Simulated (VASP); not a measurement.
# HRh12O2 in VASP: further runs

The runs below take HRh12O2 through single point, with PBE.

Everything below comes from runs of VASP 6.6.1. Logs are shortened: lines on timing, memory, paths and dates and some standing lists are left out, and cuts for length are marked.

## 1. The structure

The cell holds a slab with vacuum, 15 atoms: a = 5.374 Å, b = 5.374 Å, c = 19.388 Å, α = 90.00°, β = 90.00°, γ = 60.00°.

The cell was built by a generator and needn't be a form met in nature.

## 2. Single point, PBE

The input, INCAR:

```
ALGO = Fast ; EDIFF = 1E-7
ENCUT = 520 ; GGA = PE
ISIF = 2 ; ISMEAR = -1
LASPH = T ; LCHARG = F
LREAL = Auto ; LWAVE = F
NBANDS = 110 ; NELM = 80
PREC = Accurate ; SIGMA = 0.15
```

The input, KPOINTS:

```
k-points
0
Gamma
  2 2 1
```

The input, POSCAR:

```
HRh12O2
1.0
    5.3740120000      0.0000000000      0.0000000000
    2.6870060000      4.6540310000      0.0000000000
    0.0000000000      0.0000000000     19.3878620000
Rh O H
12 2 1
Direct
    0.1666630824      0.1666727188      0.0515786630
    0.6666619659      0.1666727188      0.0515786630
    0.1666641894      0.6666693883      0.0515786630
    0.6666630729      0.6666693883      0.0515786630
   -0.1666326239      0.3333024640      0.1647319338
    0.3333290434      0.3333024640      0.1647835125
   -0.1666823552      0.8333635938      0.1647370917
    0.3333165284      0.8333635938      0.1647577232
    0.0000107434     -0.0000214867      0.2777511001
    0.4999988835      0.0000000000      0.2777614159
   -0.0000282445      0.5000181563      0.2778026788
    0.5000558147      0.4999966696      0.2778542575
    0.7294937765      0.5123515507      0.4512307752
    0.5450895586      0.6623290648      0.4995341931
    0.3729543965      0.8048506768      0.4774946304
```

Potentials or basis: VASP PAW PBE potentials, release 64 (Rh_pv, O, H).

The run is started by

```
cat potpaw_PBE.64/Rh_pv/POTCAR potpaw_PBE.64/O/POTCAR potpaw_PBE.64/H/POTCAR > POTCAR
mpirun -np 1 vasp_std > vasp.out
```

OUTCAR:

```text
EDIFF = 1E-7
   ENCUT = 520
   GGA = PE
   ISIF = 2
   ISMEAR = -1
   LASPH = T
   LREAL = Auto
   NELM = 80
   PREC = Accurate

 ion  position               nearest neighbor table
   1  0.167  0.167  0.052-   5 2.69   3 2.69   4 2.69   2 2.69   2 2.69   4 2.69   3 2.69   8 2.69
                             6 2.69
   2  0.667  0.167  0.052-   5 2.69   7 2.69   3 2.69   4 2.69   1 2.69   1 2.69   4 2.69   3 2.69
                             6 2.69
   3  0.167  0.667  0.052-   2 2.69   1 2.69   4 2.69   4 2.69   7 2.69   1 2.69   2 2.69   8 2.69
                             6 2.69
   4  0.667  0.667  0.052-   5 2.69   2 2.69   1 2.69   3 2.69   3 2.69   1 2.69   2 2.69   7 2.69
                             8 2.69
   5  0.833  0.333  0.165-   9 2.68  11 2.69  12 2.69   8 2.69   1 2.69   6 2.69   7 2.69   2 2.69
                             4 2.69   7 2.69   6 2.69   8 2.69
   6  0.333  0.333  0.165-  10 2.68  11 2.68  12 2.69   8 2.69   5 2.69   7 2.69   7 2.69   5 2.69
                             8 2.69   1 2.69   2 2.69   3 2.69
   7  0.833  0.833  0.165-   9 2.68  10 2.68  11 2.69   5 2.69   6 2.69   2 2.69   8 2.69   8 2.69
                             3 2.69   4 2.69   5 2.69   6 2.69
   8  0.333  0.833  0.165-   9 2.68  10 2.68  12 2.69   5 2.69   6 2.69   7 2.69   7 2.69   1 2.69
                             6 2.69   5 2.69   3 2.69   4 2.69
   9  0.000  1.000  0.278-   8 2.68   7 2.68   5 2.68  11 2.69  12 2.69  10 2.69  10 2.69  12 2.69
                            11 2.69
  10  0.500  0.000  0.278-   6 2.68   8 2.68   7 2.68  12 2.69  11 2.69   9 2.69   9 2.69  11 2.69
                            12 2.69
  11  1.000  0.500  0.278-   6 2.68   7 2.69   5 2.69  12 2.69  10 2.69   9 2.69   9 2.69  10 2.69
                            12 2.69
  12  0.500  0.500  0.278-   6 2.69   8 2.69   5 2.69  11 2.69  10 2.69   9 2.69   9 2.69  10 2.69
                            11 2.69
  13  0.729  0.512  0.451-  14 1.31
  14  0.545  0.662  0.500-  15 0.96  13 1.31
  15  0.373  0.805  0.477-  14 0.96

  LATTYP: Found a hexagonal cell.
 ALAT       =     5.3740120760
 C/A-ratio  =     3.6077071889

  Lattice vectors:

 A1 = (  -2.6870060000,  -4.6540310000,   0.0000000000)
 A2 = (   5.3740120000,   0.0000000000,   0.0000000000)
 A3 = (   0.0000000000,   0.0000000000,  19.3878620000)

Analysis of symmetry for initial positions (statically):
=====================================================================
 Subroutine PRICEL returns:
 Original cell was already a primitive cell.

 Routine SETGRP: Setting up the symmetry group for a
 hexagonal supercell.

 Subroutine GETGRP returns: Found  1 space group operations
 (whereof  1 operations were pure point group operations)
 out of a pool of 24 trial point group operations.

The static configuration has the point symmetry C_1 .

Analysis of symmetry for dynamics (positions and initial velocities):
=====================================================================
 Subroutine PRICEL returns:
 Original cell was already a primitive cell.

 Routine SETGRP: Setting up the symmetry group for a
 hexagonal supercell.

 Subroutine GETGRP returns: Found  1 space group operations
 (whereof  1 operations were pure point group operations)
 out of a pool of 24 trial point group operations.

The dynamic configuration has the point symmetry C_1 .

 Subroutine INISYM returns: Found  1 space group operations
 (whereof  1 operations are pure point group operations),
 and found     1 'primitive' translations

----------------------------------------------------------------------------------------

                                     Primitive cell

  volume of cell :     484.9063

  direct lattice vectors                    reciprocal lattice vectors
     5.374012000  0.000000000  0.000000000     0.186080716 -0.107433749  0.000000000
     2.687006000  4.654031000  0.000000000     0.000000000  0.214867499  0.000000000
     0.000000000  0.000000000 19.387862000     0.000000000  0.000000000  0.051578663

  length of vectors
     5.374012000  5.374012076 19.387862000     0.214867502  0.214867499  0.051578663

  position of ions in fractional coordinates (direct lattice)
     0.166663082  0.166672719  0.051578663
     0.666661966  0.166672719  0.051578663
     0.166664189  0.666669388  0.051578663
     0.666663073  0.666669388  0.051578663
     0.833367376  0.333302464  0.164731934
     0.333329043  0.333302464  0.164783513
     0.833317645  0.833363594  0.164737092
     0.333316528  0.833363594  0.164757723
     0.000010743  0.999978513  0.277751100
     0.499998883  0.000000000  0.277761416
     0.999971755  0.500018156  0.277802679
     0.500055815  0.499996670  0.277854258
     0.729493777  0.512351551  0.451230775
     0.545089559  0.662329065  0.499534193
     0.372954396  0.804850677  0.477494630

  ion indices of the primitive-cell ions
   primitive index   ion index
                 1           1
                 2           2
[... 87 lines left out ...]
  Thomas-Fermi vector in A             =   2.339957
   LORBIT       =      0    0 simple, 1 ext, 2 COOP (PROOUT), +10 PAW based schemes
   GGA     = PE    functional components
   LHFCALC =     F    Hartree Fock is set to
   AEXX    =    0.0000 exact exchange contribution
   IVDW    =     0    specifies the selected vdW correction
   LEPSILON=     F    determine dielectric tensor
   LRPA    =     F    only Hartree local field effects (RPA)
 non-spin polarized calculation
 RMM-DIIS sequential band-by-band and
  energy-cutoff  :      520.00
  volume of cell :      484.91
 maximum number of plane-waves:     13024
 NGX is ok and might be reduce to    40
   NGX = 19   NGY = 19   NGZ = 73

 number of electron     193.0000010 magnetization

 Free energy of the ion-electron system (eV)
  ---------------------------------------------------
  ext. energy  EPLUGINS =         0.00000000
  ---------------------------------------------------
  free energy    TOTEN  =       -96.93645722 eV

  energy without entropy =      -95.49520304  energy(sigma->0) =      -96.21583013

 E-fermi :   0.7601     XC(G=0):  -6.4489

 val. band max:        0.6970960795   @ k =   0.0000   0.0000   0.0000
 cond. band min:       0.7952596992   @ k =   0.5000  -0.0000   0.0000
 fundamental gap:      0.0981636197
 Fermi energy:         0.7600799667

 k-point     1 :       0.0000    0.0000    0.0000
  band No.  band energies     occupation
      1     -46.3444      2.00000
      2     -46.3427      2.00000
      3     -46.3374      2.00000
      4     -46.1643      2.00000
      5     -46.0670      2.00000
      6     -46.0539      2.00000
[... 100 lines left out ...]
    107       2.0234      0.00044
    108       2.9244      0.00000

 k-point     2 :       0.5000   -0.0000    0.0000
  band No.  band energies     occupation
      1     -46.2406      2.00000
      2     -46.2284      2.00000
      3     -46.1096      2.00000
      4     -46.0918      2.00000
      5     -46.0693      2.00000
      6     -46.0540      2.00000
[... 100 lines left out ...]
    107       1.5535      0.01004
    108       3.3693      0.00000

 k-point     3 :       0.5000    0.5000    0.0000
  band No.  band energies     occupation
      1     -46.2377      2.00000
      2     -46.2319      2.00000
      3     -46.1071      2.00000
      4     -46.0960      2.00000
      5     -46.0669      2.00000
      6     -46.0573      2.00000
[... 100 lines left out ...]
    107       1.5520      0.01014
    108       3.4222      0.00000

 k-point     4 :       0.0000    0.5000    0.0000
  band No.  band energies     occupation
      1     -46.2385      2.00000
      2     -46.2307      2.00000
      3     -46.1072      2.00000
      4     -46.0960      2.00000
      5     -46.0663      2.00000
      6     -46.0579      2.00000
[... 100 lines left out ...]
    107       1.5535      0.01004
    108       3.3745      0.00000
 [bands above 108 left out]

------------------------ aborting loop because EDIFF is reached ----------------------------------------

  FORCE on cell =-STRESS in cart. coord.  units (eV):
  Direction    XX          YY          ZZ          XY          YZ          ZX
  --------------------------------------------------------------------------------------
  -------------------------------------------------------------------------------------
  Total       -8.0332737     -7.5902841     -1.8812863     -1.1791526      0.6022647     -0.6402062
  in kB      -26.5427137    -25.0790331     -6.2159520     -3.8960343      1.9899410     -2.1153031
  external PRESSURE =     -19.2792329 kB  Pullay stress =       0.0000000 kB

 VOLUME and BASIS-vectors are now :
 -----------------------------------------------------------------------------
  energy-cutoff  :      520.00
  volume of cell :      484.91
      direct lattice vectors                 reciprocal lattice vectors
     5.374012000  0.000000000  0.000000000     0.186080716 -0.107433749  0.000000000
     2.687006000  4.654031000  0.000000000     0.000000000  0.214867499  0.000000000
     0.000000000  0.000000000 19.387862000     0.000000000  0.000000000  0.051578663

 POSITION                                       TOTAL-FORCE (eV/Angst)
 -----------------------------------------------------------------------------------
      1.34350      0.77570      1.00000         0.016735      0.010216      0.135383
      4.03050      0.77570      1.00000        -0.016049      0.018452      0.152286
      2.68700      3.10270      1.00000         0.007501     -0.023240      0.172802
      5.37400      3.10270      1.00000        -0.006931     -0.004430      0.183755
      5.37411      1.55120      3.19380         0.007020     -0.008773     -0.027272
      2.68690      1.55120      3.19480        -0.001948     -0.004379      0.040205
      6.71751      3.87850      3.19390         0.001073      0.006944     -0.018553
      4.03050      3.87850      3.19430        -0.003578      0.009342      0.006649
      2.68701      4.65393      5.38500        -0.000358     -0.004799     -0.150992
      2.68700      0.00000      5.38520         0.001205      0.002576     -0.145262
      6.71741      2.32710      5.38600         0.000933      0.009916     -0.095567
      4.03080      2.32700      5.38700         0.022616     -0.001982     -0.026578
      5.29700      2.38450      8.74840         0.955057     -1.194164     -1.864471
      4.70900      3.08250      9.68490        -0.095382      0.081929      2.407155
      4.16690      3.74580      9.25760        -0.887893      1.102392     -0.769542
 -----------------------------------------------------------------------------------
    total drift:                               -0.000829     -0.001565     -0.004714

  FREE ENERGIE OF THE ION-ELECTRON SYSTEM (eV)
  ---------------------------------------------------
  free  energy   TOTEN  =       -96.9364572218 eV

  energy  without entropy=      -95.4952030401  energy(sigma->0) =      -96.21583013
```

Run time: 7.2 min. Hardware: 1 thread of AMD EPYC 9R45 (Zen 5), shared host; peak memory 0.55 GiB.

What came out:

```yaml
Free_energy: -96.9365 eV
Largest_force: 2.411 eV/Å
Band_gap_on_the_k_mesh: none (metal or under the smearing width)
```

Forces on the atoms (eV/Å):
```
Rh   0.017  0.010  0.135
Rh  -0.016  0.018  0.152
Rh   0.008 -0.023  0.173
Rh  -0.007 -0.004  0.184
Rh   0.007 -0.009 -0.027
Rh  -0.002 -0.004  0.040
Rh   0.001  0.007 -0.019
Rh  -0.004  0.009  0.007
Rh   0.000 -0.005 -0.151
Rh   0.001  0.003 -0.145
Rh   0.001  0.010 -0.096
Rh   0.023 -0.002 -0.027
O    0.955 -1.194 -1.864
O   -0.095  0.082  2.407
H   -0.888  1.102 -0.770
```

Caveat: the k mesh is coarse (spacing up to 0.68 Å⁻¹), so the values aren't converged; an odd number of electrons without spin polarisation forces a metal; a magnetic or distorted state may lie lower.

## 3. Single point, PBE

The input, INCAR:

```
SYSTEM = HRh12O2
PREC = Accurate
ENCUT = 520
EDIFF = 1E-6
ISMEAR = -1
SIGMA = 0.15
LREAL = Auto
LASPH = .True.
NELM = 60
ALGO = Fast
ISIF = 2
LWAVE = .False.
LCHARG = .True.
GGA = PE
LELF = .True.
LVHAR = .True.
NBANDS = 110
```

The input, KPOINTS:

```
regular mesh
0
Gamma
  2 2 1
  0 0 0
```

The input, POSCAR:

```
HRh12O2
1.0
    5.3740120000      0.0000000000      0.0000000000
    2.6870060000      4.6540310000      0.0000000000
    0.0000000000      0.0000000000     19.3878620000
Rh O H
12 2 1
Direct
    0.1666630824      0.1666727188      0.0515786630
    0.6666619659      0.1666727188      0.0515786630
    0.1666641894      0.6666693883      0.0515786630
    0.6666630729      0.6666693883      0.0515786630
   -0.1665152182      0.3332165170      0.1646855130
    0.3333319221      0.3332594905      0.1649021434
   -0.1666959772      0.8334280541      0.1647061445
    0.3332255953      0.8334710276      0.1647938282
    0.0000214867     -0.0000429735      0.2773487866
    0.5000067482      0.0000214867      0.2773848916
   -0.0000819613      0.5001255901      0.2775551012
    0.5002898549      0.4999751828      0.2777820473
    0.7308004603      0.5089566443      0.4360357011
    0.5423819254      0.6646926073      0.4902706652
    0.3757693933      0.8121346850      0.4665238488
```

Potentials or basis: VASP PAW PBE potentials, release 64 (Rh_pv, O, H).

The run is started by

```
cat potpaw_PBE.64/Rh_pv/POTCAR potpaw_PBE.64/O/POTCAR potpaw_PBE.64/H/POTCAR > POTCAR
mpirun -np 1 vasp_std > vasp.out
```

Wall time 7 min (1 thread of AMD EPYC 9R45 (Zen 5), shared host); peak memory 0.55 GiB.

It converged, with:

| Property | Result |
| --- | --- |
| Free energy | -97.0923 eV |
| Largest force | 1.524 eV/Å |
| Band gap on the k mesh | none (metal or under the smearing width) |

Forces in eV/Å, atoms in the order of the input:
```
Rh   0.028  0.017  0.113
Rh  -0.028  0.033  0.149
Rh   0.014 -0.041  0.183
Rh  -0.014 -0.007  0.193
Rh   0.005  0.003 -0.050
Rh   0.001  0.009  0.030
Rh   0.001 -0.002 -0.063
Rh  -0.002 -0.004 -0.034
Rh   0.001  0.001 -0.082
Rh   0.005  0.006 -0.069
Rh  -0.001  0.013 -0.015
Rh   0.052 -0.004  0.104
O   -0.471  0.436  0.298
O    0.913 -1.164 -0.366
H   -0.506  0.706 -0.392
```

Levels at points of the mesh, in eV from the Fermi level:
```csv
k point,band 97,band 98,band 99,band 100,band 101,band 102
"(0.00, 0.00, 0.00)",0.46,0.63,0.63,0.64,1.21,1.21
"(0.50, 0.00, 0.00)",-0.25,-0.25,-0.11,0.05,0.13,0.36
"(0.50, 0.50, 0.00)",-0.25,-0.25,-0.20,0.09,0.15,0.35
"(0.00, 0.50, 0.00)",-0.25,-0.25,-0.15,0.06,0.13,0.36
```

Caveat: the k mesh is coarse (spacing up to 0.68 Å⁻¹), so the values aren't converged; an odd number of electrons without spin polarisation forces a metal; a magnetic or distorted state may lie lower.

## 4. Single point, PBE

The input, INCAR:

```
SYSTEM = HRh12O2
PREC = Accurate
ENCUT = 520
EDIFF = 1E-6
ISMEAR = -1
SIGMA = 0.15
LREAL = Auto
LASPH = .True.
NELM = 100
ALGO = Fast
ISIF = 2
LWAVE = .False.
LCHARG = .False.
GGA = PE
NBANDS = 110
```

The input, KPOINTS:

```
Automatic mesh
0
Gamma
  2 2 1
  0 0 0
```

The input, POSCAR:

```
HRh12O2
1.0
    5.3740120000      0.0000000000      0.0000000000
    2.6870060000      4.6540310000      0.0000000000
    0.0000000000      0.0000000000     19.3878620000
Rh O H
12 2 1
Direct
    0.1666630824      0.1666727188      0.0515786630
    0.6666619659      0.1666727188      0.0515786630
    0.1666641894      0.6666693883      0.0515786630
    0.6666630729      0.6666693883      0.0515786630
   -0.1664085557      0.3331520568      0.1645617242
    0.3333133140      0.3332594905      0.1650620373
   -0.1667095993      0.8334925143      0.1645823557
    0.3331561491      0.8335354878      0.1647783546
    0.0000615816     -0.0000859470      0.2768226842
    0.5000117342      0.0000859470      0.2768948943
   -0.0001679083      0.5002974841      0.2772714186
    0.5007951516      0.4999322093      0.2778542575
    0.7153947116      0.5158753777      0.4209541000
    0.5545622111      0.6553673579      0.4769633702
    0.3772524588      0.8272183834      0.4586065240
```

The run is started by

```
cat potpaw_PBE.64/Rh_pv/POTCAR potpaw_PBE.64/O/POTCAR potpaw_PBE.64/H/POTCAR > POTCAR
mpirun -np 1 vasp_std > vasp.out
```

It took 6.8 min on 1 thread of AMD EPYC 9R45 (Zen 5), shared host; peak memory 0.55 GiB.

The run converged. Its results:

```
Free energy            : -97.2747 eV
Largest force          : 1.345 eV/Å
Band gap on the k mesh : none (metal or under the smearing width)
```

Forces in eV/Å, atoms in the order of the input:
```
Rh   0.041  0.028  0.075
Rh  -0.042  0.054  0.135
Rh   0.023 -0.066  0.191
Rh  -0.023 -0.011  0.195
Rh   0.001  0.017 -0.063
Rh   0.015  0.020  0.009
Rh   0.000 -0.008 -0.099
Rh   0.004 -0.020 -0.070
Rh   0.009  0.001  0.008
Rh   0.010  0.013  0.012
Rh   0.015  0.016  0.059
Rh   0.071  0.006  0.229
O    0.158 -0.472 -1.249
O   -0.609  0.931  0.322
H    0.327 -0.507  0.246
```

Levels at points of the mesh, in eV from the Fermi level:
| k point | band 96 | band 97 | band 98 | band 99 | band 100 | band 101 | band 102 | band 103 |
| --- | --- | --- | --- | --- | --- | --- | --- | --- |
| (0.00, 0.00, 0.00) | 0.46 | 0.46 | 0.62 | 0.63 | 0.64 | 1.20 | 1.20 | 1.21 |
| (0.50, 0.00, 0.00) | -0.36 | -0.25 | -0.25 | -0.15 | 0.06 | 0.16 | 0.37 | 0.40 |
| (0.50, 0.50, 0.00) | -0.33 | -0.29 | -0.26 | -0.25 | 0.11 | 0.19 | 0.36 | 0.39 |
| (0.00, 0.50, 0.00) | -0.36 | -0.26 | -0.25 | -0.16 | 0.07 | 0.17 | 0.36 | 0.40 |

Caveat: the k mesh is coarse (spacing up to 0.68 Å⁻¹), so the values aren't converged; an odd number of electrons without spin polarisation forces a metal; a magnetic or distorted state may lie lower.
